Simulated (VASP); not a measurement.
Computed with LDA (Ceperley-Alder, Perdew-Zunger), VASP's LDA PAW potentials (set 64) (plane waves; VASP).

Input for VASP

**KPOINTS**
```
k-points along high-symmetry lines
15
Line-mode
Reciprocal
  0.000000   0.000000   0.000000 ! GAMMA
  0.500000   0.000000   0.500000 ! X

  0.500000   0.000000   0.500000 ! X
  0.625000   0.250000   0.625000 ! U

  0.375000   0.375000   0.750000 ! K
  0.000000   0.000000   0.000000 ! GAMMA

  0.000000   0.000000   0.000000 ! GAMMA
  0.500000   0.500000   0.500000 ! L

  0.500000   0.500000   0.500000 ! L
  0.500000   0.250000   0.750000 ! W

  0.500000   0.250000   0.750000 ! W
  0.500000   0.000000   0.500000 ! X
```

File POSCAR:
```
Li
1.0
  0.0000000000   2.1146379867   2.1146379867
  2.1146379867   0.0000000000   2.1146379867
  2.1146379867   2.1146379867   0.0000000000
Li
1
Cart
  0.0000000000   0.0000000000   0.0000000000
```

### INCAR
```
SYSTEM = Li
PREC = Accurate
ENCUT = 520
EDIFF = 1E-7
NELM = 100
ALGO = Normal
LREAL = .FALSE.
LASPH = .TRUE.
ISMEAR = 0
SIGMA = 0.05
LWAVE = .FALSE.
LCHARG = .FALSE.
LORBIT = 11
ICHARG = 11
```

POTCAR, in this order: Li_sv (LDA.64 set). Program: vasp_std. Read from the step before: CHGCAR.

Output

### OSZICAR
```
       N       E                     dE             d eps       ncg     rms          rms(c)
DAV:   1    -0.282611475899E+00   -0.28261E+00   -0.72528E+02   910   0.409E+02
DAV:   2    -0.241381831478E+01   -0.21312E+01   -0.20430E+01  1245   0.572E+01
DAV:   3    -0.252968818511E+01   -0.11587E+00   -0.11573E+00  1170   0.955E+00
DAV:   4    -0.253165454420E+01   -0.19664E-02   -0.19662E-02  1105   0.124E+00
DAV:   5    -0.253167993647E+01   -0.25392E-04   -0.25392E-04  1150   0.117E-01
DAV:   6    -0.253168015467E+01   -0.21819E-06   -0.21819E-06  1120   0.984E-03
DAV:   7    -0.253168015919E+01   -0.45237E-08   -0.44098E-08   975   0.988E-04
   1 F= -.25316802E+01 E0= -.25314516E+01  d E =-.457212E-03
```

File OUTCAR:
```
 val. band max:        1.4399297483   @ k =   0.2946   0.2946   0.5893

 cond. band min:       1.4965628868   @ k =   0.5000   0.3929   0.6071



 k-point     1 :       0.0000    0.0000    0.0000
  band No.  band energies     occupation
      1     -44.7159      2.00000
      2      -2.7769      2.00000
      3      15.6223      0.00000
      4      15.6223      0.00000
      5      15.6223      0.00000

 k-point     2 :       0.0357    0.0000    0.0357
  band No.  band energies     occupation
      1     -44.7155      2.00000
      2      -2.7464      2.00000
      3      15.3820      0.00000
      4      15.3820      0.00000
      5      15.6249      0.00000

 k-point     3 :       0.0714    0.0000    0.0714
  band No.  band energies     occupation
      1     -44.7142      2.00000
      2      -2.6547      2.00000
      3      14.8060      0.00000
      4      14.8060      0.00000
      5      15.6312      0.00000

 k-point     4 :       0.1071    0.0000    0.1071
  band No.  band energies     occupation
      1     -44.7120      2.00000
      2      -2.5012      2.00000
      3      14.1007      0.00000
      4      14.1007      0.00000
      5      15.6335      0.00000

 k-point     5 :       0.1429    0.0000    0.1429
  band No.  band energies     occupation
      1     -44.7092      2.00000
      2      -2.2855      2.00000
      3      13.3761      0.00000
      4      13.3761      0.00000
      5      15.6006      0.00000

 k-point     6 :       0.1786    0.0000    0.1786
  band No.  band energies     occupation
      1     -44.7059      2.00000
      2      -2.0069      2.00000
      3      12.6807      0.00000
      4      12.6807      0.00000
      5      15.4048      0.00000

 k-point     7 :       0.2143    0.0000    0.2143
  band No.  band energies     occupation
      1     -44.7022      2.00000
      2      -1.6649      2.00000
      3      12.0372      0.00000
      4      12.0372      0.00000
...
```

The density is held fixed in this step, so its total energy and stress have no physical meaning. Li is a metal here: the printed band maximum and minimum are only the highest filled and lowest empty levels among the sampled k-points, not the edges of a gap.

The structure comes from a computed database's Li entry (Fm-3m); how it stands against other phases isn't given here. It was relaxed first, which changed the volume by -7 %.
